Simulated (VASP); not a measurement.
A run of VASP 6.6.1 is set up as follows.

INCAR

```
SYSTEM = GeSO
  PREC = Accurate
  ENCUT = 520
  EDIFF = 1E-7
  ISMEAR = 0
  SIGMA = 0.02
  LREAL = .FALSE.
  LASPH = .TRUE.
  NELM = 100
  ALGO = Fast
  ISIF = 2
  LWAVE = .FALSE.
  LCHARG = .FALSE.
  LDIPOL = .TRUE.
  IDIPOL = 3
  DIPOL = 0.5 0.5 0.500
  GGA = PE
  IVDW = 12
  NBANDS = 20
```

Contents of KPOINTS:

```
regular mesh
0
G
  15 15 1
  0 0 0
```

The input POSCAR:

```
GeSO
1.0
    3.3298470147      0.0000000000      0.0000000000
   -1.6649235073      2.7464115290      0.0000000000
    0.0000000000      0.0000000000     32.0000000000
Ge O S
1 1 1
Direct
    0.0068249609      0.0136499218      0.5051713689
    0.3238748531      0.6477497062      0.5337102749
    0.6693001860      0.3386003720      0.4611183561
```

Potentials or basis: VASP PAW PBE potentials, release 64 (Ge_d, O, S).

The run is started by

```sh
$ cat potpaw_PBE.64/Ge_d/POTCAR potpaw_PBE.64/O/POTCAR potpaw_PBE.64/S/POTCAR > POTCAR
$ mpirun -np 1 vasp_std > vasp.out
```

Problem. What does it give for the largest force?

Solution. 0.056 eV/Å.

Problem. Predict the band gap on the k mesh.

Solution. 0.63 eV, direct.

Problem. Predict the dispersion energy per atom.

Solution. -0.166 eV.

Forces in eV/Å, atoms in the order of the input:
```
Ge   0.000 -0.018 -0.053
O    0.000  0.015  0.034
S    0.000  0.003  0.019
```

The PBE+D3(BJ) single point behind this (3 atoms in its input) took 13 min of wall time on one MPI rank of Intel Xeon Platinum 8259CL (Skylake/Cascade Lake). The host was shared, so the time is rough.
